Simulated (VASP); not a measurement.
Input:

```
CELL_PARAMETERS angstrom
      0.00000     3.33000     3.33000
      3.33000     0.00000     3.33000
      3.33000     3.33000     0.00000
ATOMIC_POSITIONS crystal
  Sr 0.00000 0.00000 0.00000
  Te 0.50000 0.50000 0.50000
```

Method: eigenvalue-self-consistent GW0 on PBE orbitals, VASP's PBE PAW potentials (set 64) (plane waves; VASP 6.6.1). Run with PREC = Normal, 500 eV cut-off, 4×4×4 Γ-centred mesh, Gaussian smearing of 0.010 eV, potentials Sr_sv_GW Te_GW.

The mesh is coarse and the basis finite, so the quasiparticle values are not converged.

NBANDS = 160, ENCUTGW = 200 eV, NOMEGA = 64, 4 updates of the levels in G. The PBE levels (eV) are:

```
state                           KS energy  filling
------------------------------  ---------  -------
k1 (0.00, 0.00, 0.00), band 5       -6.40        2
k1 (0.00, 0.00, 0.00), band 6        3.56        2
k1 (0.00, 0.00, 0.00), band 7        3.56        2
k1 (0.00, 0.00, 0.00), band 8        3.56        2
k1 (0.00, 0.00, 0.00), band 9        6.42        0
k1 (0.00, 0.00, 0.00), band 10       6.85        0
k1 (0.00, 0.00, 0.00), band 11       6.85        0
k1 (0.00, 0.00, 0.00), band 12       6.85        0
k3 (0.50, 0.00, 0.00), band 5       -5.76        2
k3 (0.50, 0.00, 0.00), band 6        0.73        2
k3 (0.50, 0.00, 0.00), band 7        2.46        2
k3 (0.50, 0.00, 0.00), band 8        2.46        2
k3 (0.50, 0.00, 0.00), band 9        7.43        0
k3 (0.50, 0.00, 0.00), band 10       8.74        0
k3 (0.50, 0.00, 0.00), band 11       8.92        0
k3 (0.50, 0.00, 0.00), band 12       8.92        0
k7 (0.50, 0.50, 0.00), band 5       -5.95        2
k7 (0.50, 0.50, 0.00), band 6        1.59        2
k7 (0.50, 0.50, 0.00), band 7        2.83        2
k7 (0.50, 0.50, 0.00), band 8        2.83        2
k7 (0.50, 0.50, 0.00), band 9        5.27        0
k7 (0.50, 0.50, 0.00), band 10       7.47        0
k7 (0.50, 0.50, 0.00), band 11       8.40        0
k7 (0.50, 0.50, 0.00), band 12       9.70        0
```

Task: Give the quasiparticle energies and renormalisation factors Z.

Result: 
| state | QP energy (eV) | Z |
|---|---|---|
| k1 (0.00, 0.00, 0.00), band 5 | -7.53 | 0.70 |
| k1 (0.00, 0.00, 0.00), band 6 | 2.58 | 0.77 |
| k1 (0.00, 0.00, 0.00), band 7 | 2.58 | 0.77 |
| k1 (0.00, 0.00, 0.00), band 8 | 2.58 | 0.77 |
| k1 (0.00, 0.00, 0.00), band 9 | 6.85 | 0.79 |
| k1 (0.00, 0.00, 0.00), band 10 | 7.46 | 0.78 |
| k1 (0.00, 0.00, 0.00), band 11 | 7.46 | 0.78 |
| k1 (0.00, 0.00, 0.00), band 12 | 7.46 | 0.78 |
| k3 (0.50, 0.00, 0.00), band 5 | -6.81 | 0.72 |
| k3 (0.50, 0.00, 0.00), band 6 | -0.47 | 0.73 |
| k3 (0.50, 0.00, 0.00), band 7 | 1.45 | 0.75 |
| k3 (0.50, 0.00, 0.00), band 8 | 1.45 | 0.75 |
| k3 (0.50, 0.00, 0.00), band 9 | 7.66 | 0.79 |
| k3 (0.50, 0.00, 0.00), band 10 | 9.56 | 0.74 |
| k3 (0.50, 0.00, 0.00), band 11 | 9.90 | 0.74 |
| k3 (0.50, 0.00, 0.00), band 12 | 9.90 | 0.74 |
| k7 (0.50, 0.50, 0.00), band 5 | -6.99 | 0.71 |
| k7 (0.50, 0.50, 0.00), band 6 | 0.39 | 0.74 |
| k7 (0.50, 0.50, 0.00), band 7 | 1.75 | 0.76 |
| k7 (0.50, 0.50, 0.00), band 8 | 1.75 | 0.76 |
| k7 (0.50, 0.50, 0.00), band 9 | 5.61 | 0.79 |
| k7 (0.50, 0.50, 0.00), band 10 | 7.88 | 0.78 |
| k7 (0.50, 0.50, 0.00), band 11 | 9.42 | 0.76 |
| k7 (0.50, 0.50, 0.00), band 12 | 10.92 | 0.74 |
On the mesh the gap opens from 1.70 to 3.03 eV.

The compound is SrTe in the rock salt structure. The cell was not relaxed at this level.
